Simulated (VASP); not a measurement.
# AcN (F-43m) in VASP: notebook

Runs on AcN. Level: PBE. Tasks: single point.

All numbers are computed with VASP 6.6.1; they aren't measurements. Logs are shortened: lines on timing, memory, paths and dates and some standing lists are left out, and cuts for length are marked.

## (1) The cell of the first run

It takes space group F-43m (No. 216, cubic). The conventional cell has a = 5.732 Å, b = 5.732 Å, c = 5.732 Å, α = 90.00°, β = 90.00°, γ = 90.00°. Within 3.3 Å of Ac (site symmetry -43m) lie 4 N at 2.48 Å. N (site symmetry -43m) has 4 Ac at 2.48 Å within 3.3 Å.

## (2) Single point, PBE (23.54 Å³/atom)

Input file INCAR:

```
PREC = Accurate ; ENCUT = 600
EDIFF = 1E-6 ; ISMEAR = 0
SIGMA = 0.05 ; LREAL = F
LASPH = T ; NELM = 200
ALGO = Normal ; ISIF = 2
LWAVE = F ; LCHARG = T
GGA = PE ; LELF = T
LVHAR = T ; NBANDS = 15
GGA_COMPAT = F ; LMAXMIX = 6
```

Input file KPOINTS:

```
Automatic mesh
0
Gamma
  10 10 10
```

Input file POSCAR:

```
AcN
1.0
    0.0000000000      2.8660684614      2.8660684614
    2.8660684614      0.0000000000      2.8660684614
    2.8660684614      2.8660684614      0.0000000000
Ac N
1 1
Direct
    0.0000000000      0.0000000000      0.0000000000
    0.2500000000      0.2500000000      0.2500000000
```

Potentials or basis: VASP PAW PBE potentials, release 64 (Ac, N).

Launch:

```sh
cat potpaw_PBE.64/Ac/POTCAR potpaw_PBE.64/N/POTCAR > POTCAR
mpirun -np 1 vasp_std > vasp.out
```

OUTCAR:

```text
PREC = Accurate
   ENCUT = 600
   EDIFF = 1E-6
   ISMEAR = 0
   LREAL = F
   LASPH = T
   NELM = 200
   ISIF = 2
   GGA = PE

 ion  position               nearest neighbor table
   1  0.000  0.000  0.000-   2 2.48   2 2.48   2 2.48   2 2.48
   2  0.250  0.250  0.250-   1 2.48   1 2.48   1 2.48   1 2.48

  LATTYP: Found a face centered cubic cell.
 ALAT       =     5.7321369228

  Lattice vectors:

 A1 = (   0.0000000000,   2.8660684614,   2.8660684614)
 A2 = (   2.8660684614,   0.0000000000,   2.8660684614)
 A3 = (   2.8660684614,   2.8660684614,   0.0000000000)

Analysis of symmetry for initial positions (statically):
=====================================================================
 Subroutine PRICEL returns:
 Original cell was already a primitive cell.

 Routine SETGRP: Setting up the symmetry group for a
 face centered cubic supercell.

 Subroutine GETGRP returns: Found 24 space group operations
 (whereof 24 operations were pure point group operations)
 out of a pool of 48 trial point group operations.

The static configuration has the point symmetry T_d .

Analysis of symmetry for dynamics (positions and initial velocities):
=====================================================================
 Subroutine PRICEL returns:
 Original cell was already a primitive cell.

 Routine SETGRP: Setting up the symmetry group for a
 face centered cubic supercell.

 Subroutine GETGRP returns: Found 24 space group operations
 (whereof 24 operations were pure point group operations)
 out of a pool of 48 trial point group operations.

The dynamic configuration has the point symmetry T_d .

 Subroutine INISYM returns: Found 24 space group operations
 (whereof 24 operations are pure point group operations),
 and found     1 'primitive' translations

----------------------------------------------------------------------------------------

                                     Primitive cell

  volume of cell :      47.0858

  direct lattice vectors                    reciprocal lattice vectors
     0.000000000  2.866068461  2.866068461    -0.174455009  0.174455009  0.174455009
     2.866068461  0.000000000  2.866068461     0.174455009 -0.174455009  0.174455009
     2.866068461  2.866068461  0.000000000     0.174455009  0.174455009 -0.174455009

  length of vectors
     4.053232889  4.053232889  4.053232889     0.302164940  0.302164940  0.302164940

  position of ions in fractional coordinates (direct lattice)
     0.000000000  0.000000000  0.000000000
     0.250000000  0.250000000  0.250000000

  ion indices of the primitive-cell ions
   primitive index   ion index
                 1           1
[... 80 lines left out ...]
   ISYM   =      2    0-nonsym 1-usesym 2-fastsym
   POTIM  = 0.5000    time-step for ionic-motion
   TEBEG  =    0.0;   TEEND  =   0.0 temperature during run
   PSTRESS=    0.0 pullay stress
   NELECT =      16.0000    total number of electrons
   NUPDOWN=      -1.0000    fix difference up-down
   EMIN   =  10.00;   EMAX   =-10.00  energy-range for DOS
   EFERMI =   0.00;   METHOD = LEGACY
   ISMEAR =     0;   SIGMA  =   0.05  broadening in eV -4-tet -1-fermi 0-gaus
   EFERMI_NEDOS =   21; number of points for ismear=-14 and -15
   IALGO  =     38    algorithm
   IMIX   =      4    mixing-type and parameters
     AMIX     =   0.40;   BMIX     =  1.00
     AMIX_MAG =   1.60;   BMIX_MAG =  1.00
  volume/ion in A,a.u.               =      23.54       158.88
  Fermi-wavevector in a.u.,A,eV,Ry     =   1.142400  2.158823 17.756667  1.305078
  Thomas-Fermi vector in A             =   2.279098
   LORBIT       =      0    0 simple, 1 ext, 2 COOP (PROOUT), +10 PAW based schemes
   GGA     = PE    functional components
   LHFCALC =     F    Hartree Fock is set to
   AEXX    =    0.0000 exact exchange contribution
   IVDW    =     0    specifies the selected vdW correction
   LEPSILON=     F    determine dielectric tensor
   LRPA    =     F    only Hartree local field effects (RPA)
 non-spin polarized calculation
 Gauss-broadening in eV      SIGMA  =   0.05
  energy-cutoff  :      600.00
  volume of cell :       47.09
 maximum number of plane-waves:      1596
   NGX = 17   NGY = 17   NGZ = 17

 number of electron      15.9999999 magnetization

 Free energy of the ion-electron system (eV)
  ---------------------------------------------------
  ext. energy  EPLUGINS =         0.00000000
  ---------------------------------------------------
  free energy    TOTEN  =       -14.46189703 eV

  energy without entropy =      -14.46189400  energy(sigma->0) =      -14.46189551

 E-fermi :   5.5537     XC(G=0):  -9.8082

 val. band max:        5.4460722459   @ k =   0.5000   0.5000   0.0000
 cond. band min:       5.6405878882   @ k =   0.0000   0.0000   0.0000
 fundamental gap:      0.1945156423
 Fermi energy:         5.5537044138

 k-point     1 :       0.0000    0.0000    0.0000
  band No.  band energies     occupation
      1     -27.8990      2.00000
      2      -7.3354      2.00000
      3      -7.3354      2.00000
      4      -7.3354      2.00000
      5      -6.5726      2.00000
      6       3.3492      2.00000
      7       3.3492      2.00000
      8       3.3492      2.00000
      9       5.6406      0.01399
     10      10.7968      0.00000
     11      10.7968      0.00000
     12      10.7968      0.00000
     13      10.9097      0.00000
     14      10.9097      0.00000
[... 401 lines left out ...]
      2      -9.6501      2.00000
      3      -7.8822      2.00000
      4      -7.8059      2.00000
      5      -4.4101      2.00000
      6       2.7375      2.00000
      7       4.8543      2.00000
      8       4.8646      2.00000
      9       7.5768      0.00000
     10       9.0801      0.00000
     11      11.4276      0.00000
     12      11.9644      0.00000
     13      12.2947      0.00000
     14      12.9227      0.00000
     15      13.0244      0.00000

 [... further k-points ...]
[... 5 lines left out ...]
  --------------------------------------------------------------------------------------
  -------------------------------------------------------------------------------------
  Total        1.3584116      1.3584116      1.3584116      0.0000000      0.0000000      0.0000000
  in kB       46.2223777     46.2223777     46.2223777      0.0000000      0.0000000      0.0000000
  external PRESSURE =      46.2223777 kB  Pullay stress =       0.0000000 kB

 VOLUME and BASIS-vectors are now :
 -----------------------------------------------------------------------------
  energy-cutoff  :      600.00
  volume of cell :       47.09
      direct lattice vectors                 reciprocal lattice vectors
     0.000000000  2.866068461  2.866068461    -0.174455009  0.174455009  0.174455009
     2.866068461  0.000000000  2.866068461     0.174455009 -0.174455009  0.174455009
     2.866068461  2.866068461  0.000000000     0.174455009  0.174455009 -0.174455009

 POSITION                                       TOTAL-FORCE (eV/Angst)
 -----------------------------------------------------------------------------------
      0.00000      0.00000      0.00000         0.000000      0.000000      0.000000
      1.43303      1.43303      1.43303        -0.000000     -0.000000     -0.000000
 -----------------------------------------------------------------------------------
    total drift:                               -0.000000     -0.000000     -0.000000

  FREE ENERGIE OF THE ION-ELECTRON SYSTEM (eV)
  ---------------------------------------------------
  free  energy   TOTEN  =       -14.4618970255 eV

  energy  without entropy=      -14.4618940035  energy(sigma->0) =      -14.46189551
```

Wall time 66 s (1 thread of Intel Xeon 8259CL, shared host); peak memory 0.22 GiB.

Results:

| Item | Value |
| --- | --- |
| Free energy | -14.4619 eV |
| Pressure | 4.6 GPa |
| Band gap on the k mesh | 0.19 eV (least direct gap 2.28 eV) |

Caveat: the cell stands under pressure; spin-orbit coupling is left out, which moves the levels of the heavy elements. A k mesh can miss the band edges.

## (3) Single point, PBE (23.92 Å³/atom)

This run uses another cell than the first one, of 23.92 Å³/atom.

Input file INCAR:

```
SYSTEM = AcN
  ALGO = Normal
  EDIFF = 1E-6
  ENCUT = 600
  GGA = PE
  GGA_COMPAT = .FALSE.
  ISIF = 2
  ISMEAR = 0
  LASPH = .TRUE.
  LCHARG = .FALSE.
  LMAXMIX = 6
  LREAL = .FALSE.
  LWAVE = .FALSE.
  NBANDS = 15
  NELM = 200
  PREC = Accurate
  SIGMA = 0.05
```

Input file KPOINTS:

```
k-points
0
G
  10 10 10
  0 0 0
```

Input file POSCAR:

```
AcN
1.0
    0.0000000000      2.8811533101      2.8811533101
    2.8811533101      0.0000000000      2.8811533101
    2.8811533101      2.8811533101      0.0000000000
Ac N
1 1
Direct
    0.0000000000      0.0000000000      0.0000000000
    0.2500000000      0.2500000000      0.2500000000
```

Potentials or basis: VASP PAW PBE potentials, release 64 (Ac, N).

Launch:

```sh
cat potpaw_PBE.64/Ac/POTCAR potpaw_PBE.64/N/POTCAR > POTCAR
mpirun -np 1 vasp_std > vasp.out
```

OUTCAR:

```text
SYSTEM = AcN
   EDIFF = 1E-6
   ENCUT = 600
   GGA = PE
   ISIF = 2
   ISMEAR = 0
   LASPH = .TRUE.
   LREAL = .FALSE.
   NELM = 200
   PREC = Accurate

 ion  position               nearest neighbor table
   1  0.000  0.000  0.000-   2 2.50   2 2.50   2 2.50   2 2.50
   2  0.250  0.250  0.250-   1 2.50   1 2.50   1 2.50   1 2.50

  LATTYP: Found a face centered cubic cell.
 ALAT       =     5.7623066202

  Lattice vectors:

 A1 = (   0.0000000000,   2.8811533101,   2.8811533101)
 A2 = (   2.8811533101,   0.0000000000,   2.8811533101)
 A3 = (   2.8811533101,   2.8811533101,   0.0000000000)
[... 609 lines left out ...]
     11      11.2615      0.00000
     12      11.7918      0.00000
     13      12.1214      0.00000
     14      12.7258      0.00000
     15      12.8237      0.00000

 [... further k-points ...]
[... 5 lines left out ...]
  --------------------------------------------------------------------------------------
  -------------------------------------------------------------------------------------
  Total        0.9414872      0.9414872      0.9414872      0.0000000      0.0000000      0.0000000
  in kB       31.5352222     31.5352222     31.5352222      0.0000000      0.0000000      0.0000000
  external PRESSURE =      31.5352222 kB  Pullay stress =       0.0000000 kB

 VOLUME and BASIS-vectors are now :
 -----------------------------------------------------------------------------
  energy-cutoff  :      600.00
  volume of cell :       47.83
      direct lattice vectors                 reciprocal lattice vectors
     0.000000000  2.881153310  2.881153310    -0.173541616  0.173541616  0.173541616
     2.881153310  0.000000000  2.881153310     0.173541616 -0.173541616  0.173541616
     2.881153310  2.881153310  0.000000000     0.173541616  0.173541616 -0.173541616

 POSITION                                       TOTAL-FORCE (eV/Angst)
 -----------------------------------------------------------------------------------
      0.00000      0.00000      0.00000         0.000000      0.000000      0.000000
      1.44058      1.44058      1.44058        -0.000000     -0.000000     -0.000000
 -----------------------------------------------------------------------------------
    total drift:                                0.000000      0.000000     -0.000000

  FREE ENERGIE OF THE ION-ELECTRON SYSTEM (eV)
  ---------------------------------------------------
  free  energy   TOTEN  =       -14.4803531002 eV

  energy  without entropy=      -14.4803505560  energy(sigma->0) =      -14.48035183
```

Run time: 1.8 min. Hardware: 1 thread of Intel Xeon 8259CL, shared host; peak memory 0.25 GiB.

Results:

- Free energy: -14.4804 eV
- Pressure: 3.2 GPa
- Band gap on the k mesh: 0.20 eV (least direct gap 2.23 eV)

Caveat: the cell stands under pressure; spin-orbit coupling is left out, which moves the levels of the heavy elements.
